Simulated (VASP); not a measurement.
Computed with PBE GGA, VASP's PBE PAW potentials (set 64) (plane waves; VASP 6.6.1).

VASP input:

INCAR:
```
! general
SYSTEM    =SnC62
PREC      =Normal
ENCUT     =400
LREAL     =Auto
LASPH     =.TRUE.
ISYM      =0
NELECT    =251.0

! electronic loop
EDIFF     =1E-6
NELM      =100
NELMIN    =4
ALGO      =Fast
LMAXMIX   =4

! smearing
ISMEAR    =0
SIGMA     =0.05

! functional
GGA       =PE

! spin
ISPIN     =2
MAGMOM    =63*0.0159
NUPDOWN   =1

! output
LWAVE     =.TRUE.
LCHARG    =.FALSE.
LORBIT    =11

! other
LHYPERFINE=.TRUE.
```

**POSCAR**
```
SnC62
7.1465550
  1.0000000222   0.0000000000   0.0000000000
  0.0000000000   1.0000000222   0.0000000000
  0.0000000000   0.0000000000   1.0000000222
C Sn
62 1
Direct
  0.4983929385   0.9992631706   0.9997805255
  0.6211319527   0.1277692871   0.1283513170
  0.7471755210   0.2525578728   0.0035340113
  0.8719630961   0.3785628412   0.1283749168
  0.7471614876   0.0029625605   0.2531836198
  0.8719957422   0.1277504838   0.3792066177
  0.9984692549   0.0012852178   0.0018569114
  0.1210683302   0.1265601090   0.1271401860
  0.2453596190   0.2490474423   0.9990362386
  0.3683846747   0.3745418696   0.1215625690
  0.4991975154   0.5005222334   0.9998231010
  0.6251908140   0.6312742180   0.1216261564
  0.7507178517   0.7543725205   0.9990538011
  0.8731547903   0.8786737933   0.1271701366
  0.2453954847   0.9985018359   0.2496388536
  0.3684585585   0.1210783236   0.3751279092
  0.4797756920   0.2374830550   0.2379424048
  0.7623842195   0.5199782898   0.2379207933
  0.8786788995   0.6312618638   0.3751391914
  0.4992483446   0.9993145912   0.5011064735
  0.6252157152   0.1210419142   0.6318930741
  0.7623754166   0.2374531410   0.5205455493
  0.8787527649   0.3745194657   0.6319261436
  0.7507047905   0.9984820455   0.7549329893
  0.8731853546   0.1265462258   0.8792680488
  0.0005371097   0.5014114861   0.9997728105
  0.1217447785   0.6274588685   0.1226675995
  0.2498505969   0.7499195450   0.9983293942
  0.3723082036   0.8779853165   0.1226997845
  0.9967992403   0.2525584516   0.2531597993
  0.1224209506   0.3760122940   0.3765344755
  0.2441827423   0.5019883707   0.2457037656
  0.3606253155   0.6390294862   0.3569975356
  0.4977906204   0.7555169570   0.2457543997
  0.6237431530   0.8773094540   0.3765623085
  0.0005147209   0.9992632416   0.5019373405
  0.1217755340   0.1221344641   0.6280376126
  0.2442531601   0.2452581254   0.5024991648
  0.3606059784   0.3564319005   0.6397365549
  0.6433242451   0.6390619488   0.6397272603
  0.7545521170   0.7555223644   0.5025191820
  0.8776021027   0.8779841498   0.6280185488
  0.2498757404   0.9978001179   0.7504337707
  0.3722852757   0.1221265663   0.8785545884
  0.4978046224   0.2452324623   0.7560558828
  0.6237823575   0.3760019959   0.8779117136
  0.7545969398   0.5019703717   0.7561162357
  0.8776379068   0.6274546807   0.8785723596
  0.0012665608   0.7543721297   0.2496103214
  0.1224699083   0.8772588795   0.3757699822
  0.0004765730   0.5005243960   0.5011190476
  0.1262139707   0.6238966534   0.6244372829
  0.2510138288   0.7487464655   0.4983908854
  0.3758931670   0.8735351987   0.6244239157
  0.0012944171   0.2490566187   0.7549531739
  0.1224746917   0.3751310426   0.8778732362
  0.2510483034   0.4978904239   0.7492811160
  0.3758643409   0.6239046574   0.8741231213
  0.5019044373   0.7487491407   0.7493016812
  0.6245773698   0.8772310781   0.8778519253
  0.0019810167   0.7499210356   0.7504543195
  0.1245770466   0.8751901529   0.8757455609
  0.5614811276   0.4382381373   0.4388178035
```

KPOINTS:
```
Automatic mesh
0
gamma
  1 1 1
0 0 0
```

POTCAR, in this order: C Sn (PBE.64 set). Program: vasp_gam. Read from the step before: WAVECAR.

What VASP printed:

OUTCAR:
```
 ion  position               nearest neighbor table
   1  0.498  0.999  1.000-  60 1.53  44 1.53  29 1.53   2 1.57
   2  0.621  0.128  0.128-  17 1.50   3 1.55   5 1.55   1 1.57
   3  0.747  0.253  0.004-  46 1.54   4 1.55   2 1.55  25 1.55
   4  0.872  0.379  0.128-  18 1.50  30 1.55   3 1.55  26 1.57
   5  0.747  0.003  0.253-  35 1.54   6 1.55   2 1.55  14 1.55
   6  0.872  0.128  0.379-  22 1.50   5 1.55  30 1.55  36 1.57
   7  0.998  0.001  0.002-  25 1.54   8 1.54  14 1.54  62 1.56
   8  0.121  0.127  0.127-   7 1.54  15 1.55   9 1.55  30 1.55
   9  0.245  0.249  0.999-  56 1.53  10 1.53  44 1.54   8 1.55
  10  0.368  0.375  0.122-  17 1.51   9 1.53  32 1.55  11 1.56  63 2.69
  11  0.499  0.501  1.000-  46 1.53  58 1.54  10 1.56  12 1.56
  12  0.625  0.631  0.122-  18 1.51  13 1.53  34 1.55  11 1.56  63 2.69
  13  0.751  0.754  0.999-  60 1.53  12 1.53  48 1.54  14 1.55
  14  0.873  0.879  0.127-   7 1.54  49 1.55  13 1.55   5 1.55
  15  0.245  0.999  0.250-  50 1.53  16 1.53  29 1.55   8 1.55
  16  0.368  0.121  0.375-  17 1.51  15 1.53  38 1.55  20 1.56  63 2.69
  17  0.480  0.237  0.238-   2 1.50  10 1.51  16 1.51  63 2.11
  18  0.762  0.520  0.238-   4 1.50  12 1.51  19 1.51  63 2.11
  19  0.879  0.631  0.375-  18 1.51  49 1.53  41 1.55  51 1.56  63 2.69
  20  0.499  0.999  0.501-  35 1.53  54 1.54  21 1.56  16 1.56
  21  0.625  0.121  0.632-  22 1.51  24 1.53  45 1.55  20 1.56  63 2.69
  22  0.762  0.237  0.521-   6 1.50  23 1.51  21 1.51  63 2.11
  23  0.879  0.375  0.632-  22 1.51  55 1.53  47 1.55  51 1.56  63 2.69
  24  0.751  0.998  0.755-  60 1.53  21 1.53  42 1.54  25 1.55
  25  0.873  0.127  0.879-   7 1.54  24 1.55  55 1.55   3 1.55
  26  0.001  0.501  1.000-  56 1.53  48 1.53  27 1.53   4 1.57
  27  0.122  0.627  0.123-  26 1.53  32 1.53  49 1.54  28 1.55
  28  0.250  0.750  0.998-  62 1.54  29 1.55  27 1.55  58 1.55
  29  0.372  0.878  0.123-   1 1.53  34 1.53  15 1.55  28 1.55
  30  0.997  0.253  0.253-  31 1.54   4 1.55   6 1.55   8 1.55
  31  0.122  0.376  0.377-  51 1.53  30 1.54  38 1.56  32 1.56
  32  0.244  0.502  0.246-  33 1.51  27 1.53  10 1.55  31 1.56  63 2.69
  33  0.361  0.639  0.357-  53 1.50  32 1.51  34 1.51  63 2.11
  34  0.498  0.756  0.246-  33 1.51  29 1.53  12 1.55  35 1.56  63 2.69
  35  0.624  0.877  0.377-  20 1.53   5 1.54  34 1.56  41 1.56
  36  0.001  0.999  0.502-  50 1.53  37 1.53  42 1.53   6 1.57
  37  0.122  0.122  0.628-  36 1.53  38 1.53  55 1.54  43 1.55
  38  0.244  0.245  0.502-  39 1.51  37 1.53  16 1.55  31 1.56  63 2.69
  39  0.361  0.356  0.640-  57 1.50  45 1.51  38 1.51  63 2.11
...
```

### OSZICAR
```
       N       E                     dE             d eps       ncg     rms          rms(c)
DAV:   1    -0.563980832442E+03   -0.56398E+03   -0.15912E-04   832   0.404E-02    0.879E-02
RMM:   2    -0.563980719326E+03    0.11312E-03   -0.62034E-04   692   0.439E-02    0.711E-02
RMM:   3    -0.563980774919E+03   -0.55593E-04   -0.12809E-04   668   0.282E-02    0.498E-02
RMM:   4    -0.563980757004E+03    0.17915E-04   -0.38049E-05   687   0.116E-02    0.632E-03
RMM:   5    -0.563980757899E+03   -0.89511E-06   -0.66122E-06   598   0.578E-03
   1 F= -.56398076E+03 E0= -.56396667E+03  d E =-.281745E-01  mag=     1.0000
```

**OUTCAR**
```
------------------------ aborting loop because EDIFF is reached ----------------------------------------
  FORCE on cell =-STRESS in cart. coord.  units (eV):
  Direction    XX          YY          ZZ          XY          YZ          ZX
  --------------------------------------------------------------------------------------
  Total        8.6947147      8.5252905      8.7314444     12.2169043    -12.2495481     12.3511928
  in kB       38.1659141     37.4222177     38.3271410     53.6267532    -53.7700451     54.2162197
  external PRESSURE =      37.9717576 kB  Pullay stress =       0.0000000 kB
  volume of cell :      365.00
      direct lattice vectors                 reciprocal lattice vectors
     7.146555159  0.000000000  0.000000000     0.139927556  0.000000000  0.000000000
     0.000000000  7.146555159  0.000000000     0.000000000  0.139927556  0.000000000
     0.000000000  0.000000000  7.146555159     0.000000000  0.000000000  0.139927556
 POSITION                                       TOTAL-FORCE (eV/Angst)
 -----------------------------------------------------------------------------------
      3.56179      7.14129      7.14499         0.002085     -0.000491      0.005038
      4.43895      0.91311      0.91727         0.000825     -0.005208     -0.005323
      5.33973      1.80492      0.02526        -0.002590      0.004817      0.000027
      6.23153      2.70542      0.91744         0.005630      0.002126     -0.007977
      5.33963      0.02117      1.80939        -0.003292      0.001475      0.000083
      6.23177      0.91298      2.71002         0.001878     -0.001806     -0.000083
      7.13562      0.00918      0.01327        -0.000787     -0.001631      0.002482
      0.86522      0.90447      0.90861        -0.000472      0.004072      0.007210
      1.75348      1.77983      7.13967         0.000066     -0.000863      0.000141
      2.63268      2.67668      0.86875         0.007836     -0.007880      0.005082
      3.56754      3.57701      7.14529         0.001312      0.003850     -0.006740
      4.46796      4.51144      0.86921         0.002643      0.000522      0.000716
      5.36505      5.39116      7.13979         0.003329      0.001776      0.001057
      6.24005      6.27949      0.90883         0.000212      0.000377      0.000434
      1.75373      7.13585      1.78406         0.000188     -0.000927     -0.004935
      2.63321      0.86529      2.68087        -0.003070     -0.002815     -0.002861
      3.42874      1.69719      1.70047        -0.008171     -0.004889     -0.002242
      5.44842      3.71605      1.70031        -0.002085      0.005911      0.004791
      6.27953      4.51135      2.68095         0.001527      0.005133     -0.002789
      3.56791      7.14166      3.58119        -0.003288     -0.010316     -0.003562
      4.46814      0.86503      4.51586         0.003691      0.000761      0.000291
      5.44836      1.69697      3.72011        -0.002473      0.000662      0.007545
      6.28006      2.67652      4.51610        -0.002255     -0.003395     -0.003287
      5.36495      7.13571      5.39517        -0.000756      0.002059      0.002884
      6.24027      0.90437      6.28374        -0.003379      0.005337     -0.002470
      0.00384      3.58336      7.14493        -0.004222     -0.001318      0.005425
      0.87006      4.48417      0.87665        -0.003945     -0.000242      0.003564
      1.78557      5.35934      7.13462         0.000485      0.000258      0.005445
      2.66072      6.27457      0.87688        -0.001684      0.004330      0.003197
      7.12368      1.80492      1.80922        -0.001168      0.004941      0.002343
      0.87489      2.68719      2.69092        -0.000488     -0.003028      0.003886
      1.74507      3.58749      1.75594         0.006762     -0.004458      0.001788
      2.57723      4.56686      2.55130        -0.000958      0.005433      0.007405
      3.55749      5.39934      1.75630         0.004635     -0.002077     -0.003557
      4.45761      6.26974      2.69112         0.002644     -0.002945      0.002543
      0.00368      7.14129      3.58712         0.000327      0.001143     -0.006352
      0.87028      0.87284      4.48831        -0.003640      0.002387     -0.001291
      1.74557      1.75275      3.59114         0.003605     -0.006713     -0.005186
      2.57709      2.54726      4.57191         0.002405      0.007319     -0.003027
      4.59755      4.56709      4.57185        -0.008762     -0.002522     -0.004245
      5.39245      5.39938      3.59128        -0.000684     -0.007155     -0.005690
      6.27183      6.27456      4.48817         0.002298      0.002983      0.000562
      1.78575      7.13083      5.36302         0.000436      0.003290      0.002818
      2.66056      0.87278      6.27864         0.000146      0.001506      0.000438
      3.55759      1.75257      5.40320         0.008276     -0.003825      0.001472
      4.45790      2.68712      6.27404        -0.002260     -0.004979     -0.003528
      5.39277      3.58736      5.40363        -0.000933     -0.002100     -0.004046
      6.27209      4.48414      6.27877         0.000761     -0.001284      0.001415
      0.00905      5.39116      1.78385        -0.001533      0.003492     -0.003589
      0.87524      6.26938      2.68546         0.001813     -0.001175     -0.005049
      0.00341      3.57703      3.58127         0.009913     -0.000406     -0.002855
      0.90200      4.45871      4.46258        -0.002949      0.004903      0.008210
      1.79388      5.35096      3.56178         0.001745     -0.001365      0.001200
      2.68634      6.24277      4.46248        -0.007832      0.001564      0.008324
      0.00925      1.77990      5.39531        -0.002441      0.000319      0.003672
      0.87527      2.68089      6.27377        -0.000465     -0.003023     -0.005906
      1.79413      3.55820      5.35478        -0.001980      0.001564      0.000055
      2.68614      4.45877      6.24697        -0.004797      0.004657     -0.001935
      3.58689      5.35098      5.35493         0.000352     -0.003873     -0.000434
      4.46358      6.26918      6.27362         0.002863      0.007861     -0.001450
      0.01416      5.35935      5.36316        -0.005973     -0.002487     -0.000802
      0.89030      6.25459      6.25856        -0.000091     -0.000365     -0.004944
      4.01266      3.13189      3.13604         0.008732     -0.001264      0.004609
 -----------------------------------------------------------------------------------
    total drift:                               -0.003823      0.004221      0.020215
  FREE ENERGIE OF THE ION-ELECTRON SYSTEM (eV)
  ---------------------------------------------------
  free  energy   TOTEN  =      -563.9807578994 eV

  energy  without entropy=     -563.9525834131  energy(sigma->0) =     -563.96667066

 total charge

# of ion       s       p       d       tot
------------------------------------------
    1        0.836   1.761   0.000   2.596
    2        0.826   1.748   0.000   2.574
    3        0.824   1.749   0.000   2.573
    4        0.826   1.748   0.000   2.574
    5        0.824   1.749   0.000   2.573
    6        0.826   1.748   0.000   2.574
    7        0.827   1.755   0.000   2.582
    8        0.826   1.753   0.000   2.579
    9        0.831   1.764   0.000   2.595
   10        0.828   1.761   0.000   2.589
   11        0.824   1.750   0.000   2.574
   12        0.828   1.761   0.000   2.589
   13        0.831   1.764   0.000   2.595
   14        0.826   1.753   0.000   2.579
   15        0.831   1.764   0.000   2.595
   16        0.828   1.761   0.000   2.589
   17        0.844   1.778   0.000   2.621
   18        0.844   1.777   0.000   2.621
   19        0.828   1.761   0.000   2.589
   20        0.824   1.751   0.000   2.574
   21        0.828   1.761   0.000   2.589
...
```
(Selected blocks of OUTCAR.)

At this cut-off the stress carries a Pulay error, which pulls relaxed volumes low. The cell is charged, with a uniform compensating background.  The supercell is sampled at Γ alone, which is coarse: total energies, pressure and levels can be off, energies of defects by several tenths of an eV.

The cell is a supercell with a defect, built from C (diamond): Sn_C-vac_C, charge +1. Sn sits between two vacant sites, with six C neighbours at 2.11 Å. The smearing of 0.05 eV spreads the unpaired electron over two nearly degenerate levels, which suppresses a Jahn–Teller distortion: this is an averaged state, not one with whole occupations.
